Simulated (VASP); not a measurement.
# Energy of a grain boundary: S11(113) boundary in fcc Ag, shift (0.5, 0.5)

What does this boundary cost?

Method: PBE; plane waves and PAW (Ag), in VASP 6.6.1.

Report form: the programs' logs are mostly left out.

## Step 1: Set-up

The cell holds 14 atoms: 14 Ag. Cell: a = 2.889 Å, b = 5.005 Å, c = 28.248 Å, α = 90.0°, β = 90.0°, γ = 73.2°. It derives from Ag. Vacuum lies along c.

As a file:

```
Ag
1.0
     2.88938    0.00000    0.00000
     1.44469    4.79149    0.00000
     0.00000    0.00000   28.24850
Ag
14
Direct
  0.63636 0.72727 0.17700
  0.36364 0.27273 0.22061
  0.09091 0.81818 0.26423
  0.81818 0.36364 0.30784
  0.54545 0.90909 0.35146
  0.27273 0.45455 0.39507
  0.00000 0.00000 0.43869
  0.04545 0.40909 0.52591
  0.31818 0.86364 0.56953
  0.59091 0.31818 0.61314
  0.86364 0.77273 0.65676
  0.13636 0.22727 0.70037
  0.40909 0.68182 0.74399
  0.68182 0.13636 0.78760
```

## Step 2: Relax the bicrystal

The two grains relax at the boundary, while the held atoms fix the lattice far from it.

File INCAR:

```
SYSTEM = Ag
PREC = Normal
ENCUT = 300
EDIFF = 1E-05
NELM = 120
ISMEAR = -1
SIGMA = 0.1
LREAL = Auto
ALGO = Fast
GGA = PE
NBANDS = 95
LORBIT = 11
LWAVE = .FALSE.
LCHARG = .FALSE.
KPAR = 4
IBRION = 2
NSW = 60
ISIF = 2
EDIFFG = -0.03
POTIM = 0.4
MAXMIX = 40
```

File POSCAR:

```
Ag
1.0
    2.8893797293      0.0000000000      0.0000000000
    1.4446898646      4.7914942194      0.0000000000
    0.0000000000      0.0000000000     28.2484991868
Ag
14
Selective dynamics
Direct
    0.6363636363      0.7272727273      0.1770005538  F F F
    0.3636363636      0.2727272727      0.2206147525  F F F
    0.0909090909      0.8181818182      0.2642289512  F F F
    0.8181818182      0.3636363636      0.3078431499  T T T
    0.5454545454      0.9090909091      0.3514573486  T T T
    0.2727272727      0.4545454545      0.3950715472  T T T
    0.0000000000      0.0000000000      0.4386857459  T T T
    0.0454545454      0.4090909091      0.5259141433  T T T
    0.3181818182      0.8636363636      0.5695283420  T T T
    0.5909090909      0.3181818182      0.6131425407  T T T
    0.8636363636      0.7727272727      0.6567567394  T T T
    0.1363636363      0.2272727273      0.7003709381  T T T
    0.4090909090      0.6818181818      0.7439851368  T T T
    0.6818181818      0.1363636363      0.7875993354  T T T
```

File KPOINTS:

```
Automatic mesh
0
Gamma
8 8 1
0 0 0
```

The projector-augmented-wave data sets are Ag (PBE family, release 64).

Run with:

```sh
> mpirun -np 4 vasp_std
```

Run time: 23 min. Hardware: 4 MPI ranks of Intel Xeon Platinum 8375C at 2.90GHz (Ice Lake), shared host; peak memory 1.7 GiB.

The steps of the relaxation (22 of 35):

```
step  energy less that of the first step (eV)  largest force (eV/Å)
   1                                   0.0000                0.5955
   3                                  -0.1556                0.4299
   4                                  -0.2836                0.3384
   6                                  -0.3650                0.3749
   7                                  -0.4325                0.3873
   9                                  -0.4450                0.3848
  11                                  -0.5190                0.2531
  12                                  -0.5586                0.1510
  14                                  -0.5974                0.1550
  16                                  -0.6311                0.1605
  17                                  -0.6430                0.1712
  19                                  -0.6631                0.1098
  20                                  -0.6682                0.1694
  22                                  -0.6893                0.1931
  24                                  -0.7115                0.1283
  25                                  -0.7137                0.2140
  27                                  -0.7306                0.1289
  29                                  -0.7363                0.1271
  30                                  -0.7464                0.0794
  32                                  -0.7470                0.0802
  33                                  -0.7468                0.0791
  35                                  -0.7511                0.0700
```

The atoms that moved most (Å):

```
atom      dx      dy      dz  length
 Ag8   0.135  -0.051  -0.738   0.752
 Ag9   0.160  -0.007  -0.734   0.751
Ag10   0.139   0.036  -0.637   0.653
Ag11   0.123   0.086  -0.631   0.648
 Ag7  -0.439  -0.299   0.353   0.638
Ag12   0.092   0.155  -0.561   0.590
Ag14   0.064   0.208  -0.547   0.589
Ag13   0.074   0.183  -0.481   0.519
```

Final coordinates:

```xyz
14
Lattice="2.8894 0.0000 0.0000 1.4447 4.7915 0.0000 0.0000 0.0000 28.2485" Properties=species:S:1:pos:R:3
Ag    2.8894    3.4847    5.0000
Ag    1.4447    1.3068    6.2320
Ag    1.4447    3.9203    7.4641
Ag    2.8234    1.6714    8.7859
Ag    2.7637    4.2194   10.0707
Ag    1.3555    1.9836   11.3372
Ag   -0.4390   -0.2987   12.7451
Ag    0.8569    1.9095   14.1184
Ag    2.3273    4.1312   15.3543
Ag    2.3059    1.5608   16.6832
Ag    3.7346    3.7889   17.9216
Ag    0.8147    1.2440   19.2232
Ag    2.2411    3.4497   20.5358
Ag    2.2314    0.8618   21.7013
```

The stop cut the electronic loop of the last step short, so that step is set aside; the step before it may be unsound too where the loop had begun to diverge.

The run met its time limit with a largest force of 0.07 eV/Å at its last finished step, short of the threshold. The session accepts it under a looser, picked bar, without proof that a minimum is near.

## Step 3: Relax the single crystal slab

System of this step: Ag slab, plane (1, 1, 3). The cell holds 15 atoms: 15 Ag. Cell: a = 2.889 Å, b = 5.005 Å, c = 28.248 Å, α = 90.0°, β = 90.0°, γ = 73.2°. Vacuum lies along c.

A slab without the boundary but with the same free faces lets the surface energies cancel.

INCAR, as its differences from that of step 2:

```diff
@@ -10,3 +10,3 @@
 GGA = PE
-NBANDS = 95
+NBANDS = 102
 LORBIT = 11
```

File POSCAR:

```
Ag
1.0
    2.8893797293      0.0000000000      0.0000000000
    1.4446898646      4.7914942194      0.0000000000
    0.0000000000      0.0000000000     28.2484991868
Ag
15
Selective dynamics
Direct
    0.8181818181      0.3636363636      0.1770005538  F F F
    0.5454545453      0.9090909091      0.2206147525  F F F
    0.2727272726      0.4545454545      0.2642289512  F F F
    0.9999999999      1.0000000000      0.3078431499  T T T
    0.7272727272      0.5454545454      0.3514573486  T T T
    0.4545454545      0.0909090909      0.3950715472  T T T
    0.1818181818      0.6363636363      0.4386857459  T T T
    0.9090909090      0.1818181818      0.4822999446  T T T
    0.6363636363      0.7272727273      0.5259141433  T T T
    0.3636363636      0.2727272727      0.5695283420  T T T
    0.0909090909      0.8181818182      0.6131425407  T T T
    0.8181818182      0.3636363636      0.6567567394  T T T
    0.5454545454      0.9090909091      0.7003709381  T T T
    0.2727272727      0.4545454545      0.7439851368  T T T
    0.0000000000      0.0000000000      0.7875993354  T T T
```

KPOINTS is that of step 2.

Run with:

```sh
> mpirun -np 4 vasp_std
```

Wall time 15 min (4 MPI ranks); peak memory 1.4 GiB.

The steps of the relaxation (22 of 27):

```
step  energy less that of the first step (eV)  largest force (eV/Å)
   1                                   0.0000                0.3322
   2                                  -0.0055                0.2751
   3                                  -0.0113                0.2038
   5                                  -0.0177                0.1743
   6                                  -0.0214                0.1254
   7                                  -0.0276                0.1268
   8                                  -0.0279                0.1554
  10                                  -0.0380                0.0947
  11                                  -0.0388                0.1892
  12                                  -0.0404                0.1245
  13                                  -0.0446                0.1113
  15                                  -0.0536                0.1757
  16                                  -0.0535                0.1295
  17                                  -0.0538                0.1576
  18                                  -0.0585                0.1451
  20                                  -0.0674                0.1599
  21                                  -0.0711                0.1118
  22                                  -0.0763                0.0777
  23                                  -0.0782                0.0684
  25                                  -0.0794                0.0880
  26                                  -0.0794                0.0991
  27                                  -0.0826                0.0647
```

The atoms that moved most (Å):

```
atom     dx      dy     dz  length
Ag14  0.000  -0.074  0.447   0.453
Ag13  0.000  -0.063  0.376   0.382
Ag15  0.000  -0.093  0.368   0.380
Ag12  0.000  -0.026  0.321   0.322
Ag11  0.000   0.003  0.294   0.294
Ag10  0.000   0.019  0.240   0.241
 Ag9  0.000   0.025  0.209   0.210
 Ag8  0.000   0.013  0.158   0.158
```

Final coordinates:

```
Ag
1.0
     2.88938    0.00000    0.00000
     1.44469    4.79149    0.00000
     0.00000    0.00000   28.24850
Ag
15
Direct
  0.81818 0.36364 0.17700
  0.54545 0.90909 0.22061
  0.27273 0.45455 0.26423
  0.00108 0.99784 0.31010
  0.72938 0.54123 0.35351
  0.45537 0.08925 0.39879
  0.18190 0.63619 0.44303
  0.90775 0.18450 0.48788
  0.63380 0.73241 0.53331
  0.36163 0.27674 0.57802
  0.09061 0.81877 0.62355
  0.82089 0.35823 0.66811
  0.55207 0.89587 0.71369
  0.28046 0.43908 0.75981
  0.00969 0.98062 0.80064
```

The stop cut the electronic loop of the last step short, so that step is set aside; the step before it may be unsound too where the loop had begun to diverge.

The run met its time limit with a largest force of 0.06 eV/Å at its last finished step, short of the threshold. The session accepts it under a looser, picked bar, without proof that a minimum is near.

## Step 4: The bulk reference

System of this step: Ag. Symmetry: Fm-3m, No. 225, cubic system. Conventional cell: a = 4.086 Å, b = 4.086 Å, c = 4.086 Å, α = 90.00°, β = 90.00°, γ = 90.00°. Ag has 12 Ag at 2.89 Å nearest.

The surface energy counts from the bulk crystal, run with the slab's cutoff and functional on a dense mesh.

File INCAR:

```
SYSTEM = Ag
PREC = Normal
ENCUT = 300
EDIFF = 1E-05
NELM = 120
ISMEAR = -1
SIGMA = 0.1
LREAL = Auto
ALGO = Fast
GGA = PE
NBANDS = 11
LORBIT = 11
LWAVE = .FALSE.
LCHARG = .FALSE.
KPAR = 4
```

File POSCAR:

```
Ag
1.0
    0.0000000000      2.0431000000      2.0431000000
    2.0431000000      0.0000000000      2.0431000000
    2.0431000000      2.0431000000      0.0000000000
Ag
1
Direct
    0.0000000000      0.0000000000      0.0000000000
```

File KPOINTS:

```
Automatic mesh
0
Gamma
17 17 17
0 0 0
```

Run with:

```sh
> mpirun -np 4 vasp_std
```

Elapsed: 2.2 s, on 4 MPI ranks; peak memory 0.4 GiB; 5.9 s of CPU time.

This run has no spin polarisation. Its electron count is odd, so without a moment it is a metal by construction.

This step gave:

| Property | Result |
| --- | --- |
| electronic cycles | 9 |
| electrons | 11 |
| free energy (TOTEN) | -2.718 eV |
| energy at zero smearing | -2.712 eV |
| Fermi energy | 8.511 eV |
| metallic | yes |

Energy at zero smearing: -2.71234 eV.

## Step 5: Putting the energies together

This step: grain boundary, PBE; plane waves and PAW (VASP 6.6.1).

This step runs nothing: it gathers the runs above.

This step gave:

* boundary energy: 0.1695 J/m²

The boundary energy weighs the bicrystal, the single-crystal slab and the bulk energy an atom by 1, -1 and 1 (the last makes up the difference in atoms) and divides by the area of 13.84 Å².

## Step 6: States of the bicrystal

This step: PBE; plane waves and PAW (Ag) (VASP 6.6.1).

System of this step: S11(113) boundary in fcc Ag, shift (0.5, 0.5). The cell holds 14 atoms: 14 Ag. Its edges and angles: a = 2.889 Å, b = 5.005 Å, c = 28.248 Å, α = 90.0°, β = 90.0°, γ = 73.2°. It derives from Ag. Vacuum lies along c.

A static run shows whether the states at the boundary differ from those inside the grains.

INCAR, as its differences from that of step 4:

```diff
@@ -10,6 +10,8 @@
 GGA = PE
-NBANDS = 11
+NBANDS = 113
 LORBIT = 11
 LWAVE = .FALSE.
-LCHARG = .FALSE.
+LCHARG = .TRUE.
 KPAR = 4
+LVHAR = .TRUE.
+NEDOS = 1500
```

File POSCAR:

```
Ag
1.0
    2.8893797293      0.0000000000      0.0000000000
    1.4446898646      4.7914942194      0.0000000000
    0.0000000000      0.0000000000     28.2484991868
Ag
14
Direct
    0.6363636363      0.7272727273      0.1770005538
    0.3636363636      0.2727272727      0.2206147525
    0.0909090909      0.8181818182      0.2642289512
    0.8027577603      0.3488364710      0.3110230466
    0.5161947970      0.8806079442      0.3565051715
    0.2621330247      0.4139824771      0.4013370662
    0.8792534728      0.9376539277      0.4511785889
    0.0973267967      0.3985134352      0.4997920154
    0.3743694718      0.8622002937      0.5435434441
    0.6351804387      0.3257349432      0.5905876918
    0.8971419405      0.7907607097      0.6344262144
    0.1521373868      0.2596258410      0.6805034328
    0.4156482481      0.7199548867      0.7269708497
    0.6823534675      0.1798639520      0.7682298558
```

File KPOINTS:

```
Automatic mesh
0
Gamma
8 8 1
0 0 0
```

Run with:

```sh
> mpirun -np 4 vasp_std
```

The job ended after 2.6 min (4 MPI ranks; peak memory 1.8 GiB; 10 min of CPU time).

This step gave:

```yaml
electronic_cycles: 21
electrons: 154
free_energy_toten: -36.49 eV
energy_at_zero_smearing: -36.42 eV
fermi_energy: 3.501 eV
dos_at_the_fermi_level: 3.909 states/eV/cell
```

The density of states has structure finer than the step of the table below, so its rows give means over 0.5 eV, whole bins alone (the curve runs from -8.27 to 7.92 eV). Peaks (eV: height): total -3.17: 50.9; Ag s -5.72: 2.65, -1.57: 0.802, -0.33: 0.848, 7.44: 1.32; Ag p 2.11: 1.32, 3.35: 1.36, 6.32: 1.43, 7.50: 1.66; Ag d -3.17: 48.4.

Means over bins of 0.059 eV. Density of states against energy, zero at the Fermi level; means over each step; values in states/eV/cell:

```
energy (eV)    total    Ag s    Ag p    Ag d
       -8.0  0.00106  5.0e-4       0       0
       -7.5   0.0966  0.0504  8.7e-4  1.8e-4
       -7.0    0.816   0.411  0.0195  0.0152
       -6.5     2.02   0.734  0.0662   0.475
       -6.0     18.0    1.95   0.304    12.3
       -5.5     39.7    2.07   0.708    30.9
       -5.0     39.9   0.775   0.749    33.7
       -4.5     47.1   0.711   0.867    41.1
       -4.0     47.2   0.577   0.772    42.3
       -3.5     48.2   0.396   0.484    44.8
       -3.0     41.5   0.349   0.259    39.4
       -2.5     8.20   0.547   0.283    6.53
       -2.0     3.31   0.592   0.368    1.47
       -1.5     3.56   0.711   0.486    1.26
       -1.0     2.62   0.526   0.433   0.771
       -0.5     4.06   0.762   0.770    1.06
        0.0     4.02   0.686   0.878   0.962
        0.5     4.36   0.685    1.04   0.859
        1.0     4.20   0.620    1.06   0.782
        1.5     3.76   0.508    1.02   0.638
        2.0     4.63   0.588    1.27   0.701
        2.5     4.20   0.491    1.21   0.663
        3.0     3.85   0.531    1.04   0.618
        3.5     4.83   0.772    1.22   0.779
        4.0     4.58   0.938   0.927   0.725
        4.5     5.32    1.06   0.929   0.796
        5.0     5.63    1.05    1.02   0.793
        5.5     6.82    1.19    1.27   0.895
        6.0     6.07   0.994    1.19   0.753
        6.5     7.21    1.07    1.33   0.833
        7.0     6.08    1.01    1.12   0.755
        7.5     8.16    1.25    1.57    1.04
```

The planar average of the electrostatic potential oscillates, so the rows of the table below give means over windows of 1.29 Å about each position, cut where the curve ends. Its maxima inside the range that stand out by 2 % of the span (Å: eV): 5.5: -7.88, 6.8: -8.06, 8.1: -6.75, 9.4: -7.23, 10.7: -7.46, 12.0: -5.48, 13.4: -5.94, 14.7: -7.95, 16.0: -6.63, 17.3: -7.91, 18.6: -7.04, 19.9: -6.91. Its minima: 5.1: -8.20, 6.2: -8.86, 7.4: -8.73, 8.8: -8.57, 10.1: -8.64, 11.3: -8.47, 12.7: -8.22, 14.1: -8.60, 15.3: -8.67, 16.7: -8.67, 17.9: -8.72, 19.2: -8.63, 21.1: -8.84.

Zero at the Fermi level. The planar average of the electrostatic potential by height; means over each step:

height (Å), planar average of the electrostatic potential (eV) and a bar from the least value:
```
     0.65       4.19 ##############################
     1.94       4.18 ##############################
     3.23       3.81 #############################
     4.52      -3.37 ############
     5.80      -8.24 #
     7.10      -8.30 #
     8.38      -7.59 ##
     9.68      -7.85 ##
    10.96      -7.86 ##
    12.25      -6.76 ####
    13.54      -7.08 ###
    14.84      -8.24 #
    16.12      -7.53 ##
    17.41      -8.24 #
    18.71      -7.75 ##
    20.00      -7.74 ##
    21.29      -8.52 
    22.57      -0.01 ####################
    23.86       4.06 ##############################
    25.16       4.19 ##############################
    26.45       4.20 ##############################
    27.73       4.19 ##############################
```

Density of states in the PAW spheres, an atom over height of the layer and energy from the Fermi level.

Ten even steps from '_' (0.00 states/eV) to '@' (4.27 states/eV), each cell a mean:
```
____________________________
____________________________
____________________________
____________________________
____________________________
____________________________
____________________________
____________________________
----------------------------
%%####################**##%%
@@##****########********%%@@
@@******######**####****##@@
%%##**####**##**######**##%%
**##****************##**##**
==++**++++******++++++****==
::++##**++**++****++++##++--
..--++====--::--==++==++::..
____..____________......____
____________________________
____________________________
____________________________
____________________________
```
Columns: height of the layer (Å) from 5 to 21.7 (not evenly spaced); rows upwards: energy from the Fermi level (eV) from -7.9 to 0.5.

Force by atom:

```
atom  x (eV/Å)  y (eV/Å)  z (eV/Å)   size
 Ag1     0.001     0.017     0.090  0.091
 Ag2    -0.024     0.019    -0.176  0.179
 Ag3    -0.056    -0.100     0.139  0.180
 Ag4     0.009    -0.002     0.058  0.059
 Ag5     0.006     0.002    -0.006  0.009
 Ag6     0.001     0.028     0.004  0.028
 Ag7     0.042     0.016    -0.017  0.048
 Ag8     0.001     0.050     0.014  0.052
 Ag9     0.003    -0.009    -0.026  0.027
Ag10    -0.010     0.012    -0.049  0.051
Ag11    -0.010     0.019     0.012  0.025
Ag12    -0.001    -0.020     0.022  0.029
Ag13     0.012    -0.011    -0.005  0.017
Ag14     0.028    -0.023    -0.061  0.070
```

Valence density in the cb plane at fractional x = 0.091, with atoms of Ag within 0.2 Å of it. It is the smooth field of the valence electrons, not physical close to the nuclei.

Values in e/Å³, 7 rows by 16 columns, each cell a mean:
```
0.2 0.8 2.0 0.3 0.9 0.6 0.3 0.8 0.2 0.3 0.3 0.1 0.0 0.0 0.0 0.0
0.1 0.4 0.8 0.2 0.4 0.3 0.6 2.5 0.4 0.5 0.5 0.1 0.0 0.0 0.0 0.0
0.5 0.4 0.2 0.4 0.2 0.1 0.3 1.0 0.2 0.2 0.2 0.0 0.0 0.0 0.0 0.0
2.1 1.4 0.4 3.6 1.1 0.1 0.2 0.2 0.5 0.3 0.1 0.0 0.0 0.0 0.0 0.0
1.3 0.9 0.5 4.2 1.2 0.2 0.2 0.4 3.5 1.3 0.1 0.1 0.0 0.0 0.0 0.0
0.2 0.2 0.2 0.6 0.3 0.2 0.2 0.3 3.4 1.3 0.2 0.2 0.0 0.0 0.0 0.0
0.1 0.3 0.7 0.2 0.4 0.3 0.1 0.2 0.4 0.3 0.2 0.2 0.0 0.0 0.0 0.0
```
Columns run along c (16.0 Å, from fractional 0.38 to 0.95 of the cell), rows up along b (5.0 Å). Atoms in or near the plane, at fractional coordinates: Ag at (0.50, 0.40), Ag at (0.68, 0.26).

The map of layer states is cut here 0.5 eV above the Fermi level, so it leaves out the states above that.

At the Fermi level the layers hold between 0.16 and 0.21 states/eV an atom; on this mesh differences of that kind are partly noise.

## Step 7: Results

```
boundary energy : 0.170 J/m²
```

What this shows: The boundary costs 0.17 J/m². The value belongs to the minimum reached from this rigid shift of the grains, which need not be the boundary's lowest structure. The slabs are thin, so the boundary and the free faces still feel each other, and mesh and lattice leave an error that was not measured here and may reach some hundredths of a J/m², the size of the value itself. A relaxation stopped short of its threshold, at a residual force of 0.07 eV/Å, so the energy of that state, where it is used, is an upper bound.

[Lines on the potential files, build, host, timing and source positions are cut from VASP's logs without a mark.]

[Logs are printed without paths, hosts, clocks, repeated set-up lines and the standing remarks that a program may print on its own settings, such as how far it seeks lower states.]

[Hosts, paths, dates, database ids (printed as entryN), source tags and the programs' standing remarks are cut or masked in the printed files.]

[Runs that stopped without an error message from VASP are left out.]

[In band tables of VASP the shares of atoms and orbitals are scaled to a sum of 1 inside the atoms' spheres.]
